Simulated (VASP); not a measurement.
Output of a VASP run:

### OUTCAR
```
 ion  position               nearest neighbor table
   1  0.000  0.000  0.000-   2 3.30   2 3.30   2 3.30   2 3.30   2 3.30   2 3.30   2 3.30   2 3.30
  LATTYP: Found a simple cubic cell.
 ALAT       =     3.8105337785
 Subroutine PRICEL returns:
 Original cell was already a primitive cell.
 Subroutine GETGRP returns: Found 48 space group operations
The static configuration has the point symmetry O_h .
The dynamic configuration has the point symmetry O_h .
 Subroutine INISYM returns: Found 48 space group operations
 Subroutine IBZKPT returns following result:
 Found     35 irreducible k-points:

 Following reciprocal coordinates:
            Coordinates               Weight
  0.000000  0.000000  0.000000      1.000000
  0.125000  0.000000  0.000000      6.000000
  0.250000  0.000000  0.000000      6.000000
  0.375000  0.000000  0.000000      6.000000
  0.500000  0.000000  0.000000      3.000000
  0.125000  0.125000  0.000000     12.000000
  0.250000  0.125000  0.000000     24.000000
  0.375000  0.125000  0.000000     24.000000
  0.500000  0.125000  0.000000     12.000000
  0.250000  0.250000  0.000000     12.000000
  0.375000  0.250000  0.000000     24.000000
  0.500000  0.250000  0.000000     12.000000
  0.375000  0.375000  0.000000     12.000000
  0.500000  0.375000  0.000000     12.000000
  0.500000  0.500000  0.000000      3.000000
  0.125000  0.125000  0.125000      8.000000
  0.250000  0.125000  0.125000     24.000000
  0.375000  0.125000  0.125000     24.000000
  0.500000  0.125000  0.125000     12.000000
  0.250000  0.250000  0.125000     24.000000
  0.375000  0.250000  0.125000     48.000000
  0.500000  0.250000  0.125000     24.000000
  0.375000  0.375000  0.125000     24.000000
  0.500000  0.375000  0.125000     24.000000
  0.500000  0.500000  0.125000      6.000000
  0.250000  0.250000  0.250000      8.000000
  0.375000  0.250000  0.250000     24.000000
  0.500000  0.250000  0.250000     12.000000
  0.375000  0.375000  0.250000     24.000000
  0.500000  0.375000  0.250000     24.000000
  0.500000  0.500000  0.250000      6.000000
  0.375000  0.375000  0.375000      8.000000
  0.500000  0.375000  0.375000     12.000000
  0.500000  0.500000  0.375000      6.000000
  0.500000  0.500000  0.500000      1.000000
   k-points           NKPTS =     35   k-points in BZ     NKDIM =     35   number of bands    NBANDS=     14
   number of dos      NEDOS =    601   number of ions     NIONS =      2
   total plane-waves  NPLWV =  21952
   dimension x,y,z NGX =    28 NGY =   28 NGZ =   28
   dimension x,y,z NGXF=    56 NGYF=   56 NGZF=   56
   ions per type =               1   1
   PREC   = accura    normal or accurate (medium, high low for compatibility)
   ISTART =      0    job   : 0-new  1-cont  2-samecut
   ICHARG =      2    charge: 1-file 2-atom 10-const
   ISPIN  =      1    spin polarized calculation?
   LNONCOLLINEAR =      F non collinear calculations
   LSORBIT =      F    spin-orbit coupling
   INIWAV =      1    electr: 0-lowe 1-rand  2-diag
   ENCUT  =  520.0 eV  38.22 Ry    6.18 a.u.   7.09  7.09  7.09*2*pi/ulx,y,z
   NELM   =    100;   NELMIN=  2; NELMDL= -5     # of ELM steps
   EDIFF  = 0.1E-06   stopping-criterion for ELM
   LREAL  =      F    real-space projection
   NLSPLINE    = F    spline interpolate recip. space projectors
   LMAXMIX     =    4 max onsite mixed and CHGCAR
   VOSKOWN=      0    Vosko Wilk Nusair interpolation
   EDIFFG = 0.1E-05   stopping-criterion for IOM
   NSW    =      0    number of steps for IOM
   NBLOCK =      1;   KBLOCK =      1    inner block; outer block
   IBRION =     -1    ionic relax: 0-MD 1-quasi-New 2-CG
   NFREE  =      0    steps in history (QN), initial steepest desc. (CG)
   ISIF   =      2    stress and relaxation
   ISYM   =      2    0-nonsym 1-usesym 2-fastsym
   TEIN   =    0.0    initial temperature
   TEBEG  =    0.0;   TEEND  =   0.0 temperature during run
   SMASS  =  -3.00    Nose mass-parameter (am)
...
```

OSZICAR:
```
       N       E                     dE             d eps       ncg     rms          rms(c)
DAV:   1     0.101043963566E+03    0.10104E+03   -0.95469E+03  1012   0.120E+03
DAV:   2    -0.329571820248E+00   -0.10137E+03   -0.98686E+02  1238   0.248E+02
DAV:   3    -0.419160993800E+01   -0.38620E+01   -0.38562E+01  1058   0.467E+01
DAV:   4    -0.421229893763E+01   -0.20689E-01   -0.20688E-01  1184   0.405E+00
DAV:   5    -0.421251337269E+01   -0.21444E-03   -0.21443E-03  1118   0.403E-01    0.503E+00
DAV:   6     0.107088638328E+02    0.14921E+02   -0.13492E+01   980   0.410E+01    0.489E+00
DAV:   7     0.872952400867E+01   -0.19793E+01   -0.11733E+00   980   0.127E+01    0.332E+00
DAV:   8     0.872304565920E+01   -0.64783E-02   -0.77947E-02  1022   0.274E+00    0.209E+00
DAV:   9     0.874347153309E+01    0.20426E-01   -0.83029E-02   986   0.274E+00    0.323E-01
DAV:  10     0.884247682529E+01    0.99005E-01   -0.22753E-01   980   0.505E+00    0.330E-01
DAV:  11     0.877415290150E+01   -0.68324E-01   -0.36601E-02   980   0.240E+00    0.887E-02
DAV:  12     0.872227182295E+01   -0.51881E-01   -0.97026E-02   980   0.335E+00    0.186E-01
DAV:  13     0.871466869382E+01   -0.76031E-02   -0.30962E-03  1010   0.518E-01    0.108E-01
DAV:  14     0.871004432734E+01   -0.46244E-02   -0.58183E-03   986   0.814E-01    0.431E-02
DAV:  15     0.870978559084E+01   -0.25874E-03   -0.35798E-04  1004   0.204E-01    0.389E-02
DAV:  16     0.870996427595E+01    0.17869E-03   -0.17277E-04  1004   0.146E-01    0.317E-02
DAV:  17     0.870970717573E+01   -0.25710E-03   -0.34312E-04   992   0.197E-01    0.949E-03
DAV:  18     0.870969019709E+01   -0.16979E-04   -0.12332E-05  1028   0.372E-02    0.358E-03
DAV:  19     0.870969038498E+01    0.18789E-06   -0.18701E-06  1022   0.141E-02    0.404E-03
DAV:  20     0.870968924328E+01   -0.11417E-05   -0.14224E-07  1076   0.437E-03    0.420E-03
DAV:  21     0.870968827925E+01   -0.96403E-06   -0.17350E-07  1028   0.511E-03    0.223E-03
DAV:  22     0.870968798507E+01   -0.29419E-06   -0.29879E-08   694   0.182E-03    0.912E-04
DAV:  23     0.870968776189E+01   -0.22318E-06   -0.66674E-08   708   0.281E-03    0.336E-04
DAV:  24     0.870968772387E+01   -0.38015E-07   -0.15703E-08   508   0.140E-03
   1 F= 0.87096877E+01 E0= 0.87096877E+01  d E =0.000000E+00
       N       E                     dE             ncg
       N       E                     dE             ncg
```

OUTCAR:
```
------------------------ aborting loop because EDIFF is reached ----------------------------------------
  FORCE on cell =-STRESS in cart. coord.  units (eV):
  Direction    XX          YY          ZZ          XY          YZ          ZX
  --------------------------------------------------------------------------------------
  Total        0.0027100      0.0027100      0.0027100      0.0000000      0.0000000      0.0000000
  in kB        0.0784743      0.0784743      0.0784743      0.0000000      0.0000000      0.0000000
  external PRESSURE =       0.0784743 kB  Pullay stress =       0.0000000 kB
  volume of cell :       55.33
      direct lattice vectors                 reciprocal lattice vectors
     3.810533778  0.000000000  0.000000000     0.262430425  0.000000000  0.000000000
     0.000000000  3.810533778  0.000000000     0.000000000  0.262430425  0.000000000
     0.000000000  0.000000000  3.810533778     0.000000000  0.000000000  0.262430425
 POSITION                                       TOTAL-FORCE (eV/Angst)
 -----------------------------------------------------------------------------------
      0.00000      0.00000      0.00000         0.000000      0.000000      0.000000
      1.90527      1.90527      1.90527         0.000000      0.000000      0.000000
 -----------------------------------------------------------------------------------
    total drift:                               -0.000000      0.000000      0.000000
  FREE ENERGIE OF THE ION-ELECTRON SYSTEM (eV)
  ---------------------------------------------------
  free  energy   TOTEN  =         8.7096877239 eV

  energy  without entropy=        8.7096877239  energy(sigma->0) =        8.70968772

 total charge

# of ion       s       p       d       tot
------------------------------------------
    1        1.402   0.121   9.652  11.175
    2        1.591   3.531   0.000   5.122
--------------------------------------------------
tot          2.993   3.651   9.652  16.297
```
(Selected blocks of OUTCAR.)

POSCAR:
```
TlCl
1
    3.8105337785     0.0000000000     0.0000000000
    0.0000000000     3.8105337785     0.0000000000
    0.0000000000     0.0000000000     3.8105337785
Tl Cl
1 1
Direct
  0.0000000000   0.0000000000   0.0000000000
  0.5000000000   0.5000000000   0.5000000000
```

Problem. Write an INCAR and KPOINTS that could have produced this output.

Solution. One answer among several that fit: the input of the run itself, MS2 meta-GGA, plane waves, VASP's PBE PAW potentials (set 64).

INCAR:
```
ALGO=Normal
EDIFF=1E-7
ENCUT=520
ISIF=2
ISMEAR=-5
LASPH=.TRUE.
LCHARG=.FALSE.
LMAXMIX=4
LMIXTAU=.TRUE.
LORBIT=11
LREAL=.FALSE.
LWAVE=.FALSE.
METAGGA=MS2
NEDOS=601
NELM=100
PREC=Accurate
SYSTEM=TlCl
```

**KPOINTS_OPT**
```
k-points along high-symmetry lines
10
Line-mode
Reciprocal
  0.000000   0.000000   0.000000 ! GAMMA
  0.000000   0.500000   0.000000 ! X

  0.000000   0.500000   0.000000 ! X
  0.500000   0.500000   0.000000 ! M

  0.500000   0.500000   0.000000 ! M
  0.000000   0.000000   0.000000 ! GAMMA

  0.000000   0.000000   0.000000 ! GAMMA
  0.500000   0.500000   0.500000 ! R

  0.500000   0.500000   0.500000 ! R
  0.000000   0.500000   0.000000 ! X

  0.500000   0.500000   0.500000 ! R
  0.500000   0.500000   0.000000 ! M
```

KPOINTS:
```
Automatic mesh
0
Gamma
8 8 8
0 0 0
```

POTCAR, in this order: Tl_d Cl (PBE.64 set). Program: vasp_std.

The compound is TlCl in the CsCl type structure. It was relaxed first.
